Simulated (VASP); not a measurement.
Data:

```yaml
crystal:
  lattice:
    - [5.88045, 0.00000, 0.00000]
    - [0.00000, 5.88045, 0.00000]
    - [0.00000, 0.00000, 5.88045]
  atoms:
    - { symbol: As, position: [0.61700, 0.88300, 0.11700] }
    - { symbol: As, position: [0.11700, 0.61700, 0.88300] }
    - { symbol: As, position: [0.61700, 0.61700, 0.61700] }
    - { symbol: As, position: [0.38300, 0.38300, 0.38300] }
    - { symbol: As, position: [0.88300, 0.11700, 0.61700] }
    - { symbol: As, position: [0.88300, 0.38300, 0.11700] }
    - { symbol: As, position: [0.11700, 0.88300, 0.38300] }
    - { symbol: As, position: [0.38300, 0.11700, 0.88300] }
    - { symbol: Pt, position: [0.00000, 0.50000, 0.50000] }
    - { symbol: Pt, position: [0.50000, 0.00000, 0.50000] }
    - { symbol: Pt, position: [0.00000, 0.00000, 0.00000] }
    - { symbol: Pt, position: [0.50000, 0.50000, 0.00000] }
```

The numbers are results of LDA (Ceperley-Alder, Perdew-Zunger), VASP's LDA PAW potentials (set 64) (plane waves; VASP), not measurements. Run with 300 eV cut-off, 3×3×3 Γ-centred mesh, Gaussian smearing of 0.020 eV, potentials As Pt.

At this cut-off the stress carries a Pulay error, which pulls relaxed volumes low.

Give the stress tensor in GPa (positive for a compressed cell).

```
6.25  0.00  0.00
0.00  6.25  0.00
0.00  0.00  6.25
```
The pressure is its mean diagonal, 6.25 GPa.

The structure is a typed PtAs2 crystal. The cell was not relaxed at this level.
